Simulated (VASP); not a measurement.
All values below come from AM05 GGA, VASP's PBE PAW potentials (set 64) (plane waves; VASP).

Input for VASP

**POSCAR**
```
Hf
1
    1.5787106551    -2.7344070282     0.0000000000
    1.5787106551     2.7344070282    -0.0000000000
    0.0000000000     0.0000000000     4.9934256815
Hf
2
Direct
  0.3333330000   0.6666670000   0.2500000000
  0.6666670000   0.3333330000   0.7500000000
```

INCAR:
```
SYSTEM  =  Hf
PREC  =  Accurate; ENCUT  =  520; LREAL  =  .FALSE.
LASPH  =  .TRUE.
EDIFF  =  1E-6; NELM  =  100; ALGO  =  Normal
LMAXMIX  =  6
ISMEAR  =  1; SIGMA  =  0.1
GGA  =  AM
IBRION  =  2; NSW  =  60; ISIF  =  3
EDIFFG  =  -0.01
LWAVE  =  .FALSE.; LCHARG  =  .FALSE.
```

KPOINTS:
```
K-points
0
Gamma
 12 12 7
```

POTCAR, in this order: Hf_pv (PBE.64 set). Program: vasp_std.

Unless said otherwise, spin-orbit coupling is left out, though it shifts the bands of the heavy elements here.

### Question
Predict the energy per atom (σ→0) and band gap (on the k-mesh).

### Answer

```yaml
energy per atom (σ→0): -10.271 eV/atom
band gap (on the k-mesh): none (metal, semimetal or under 0.01 eV)
```

OSZICAR:
```
...
   2 F= -.20541592E+02 E0= -.20541433E+02  d E =0.138405E-04
       N       E                     dE             d eps       ncg     rms          rms(c)
DAV:   1    -0.205417021844E+02   -0.10999E-03   -0.26383E-03  2170   0.450E-01    0.124E-01
DAV:   2    -0.205416342581E+02    0.67926E-04   -0.14171E-04  2278   0.996E-02    0.329E-02
DAV:   3    -0.205416128147E+02    0.21443E-04   -0.35501E-05  2422   0.460E-02    0.131E-02
DAV:   4    -0.205416090996E+02    0.37151E-05   -0.78170E-06  2560   0.222E-02    0.110E-02
DAV:   5    -0.205416088208E+02    0.27880E-06   -0.50628E-07  1316   0.525E-03
   3 F= -.20541609E+02 E0= -.20541446E+02  d E =-.313180E-05
```

The crystal is elemental Hf in the hcp structure. This run relaxes it. Symmetry was kept, so distortions that lower it aren't found. The start is the result of an earlier pass, so the volume hardly changes and ends at 21.57 Å³/atom.
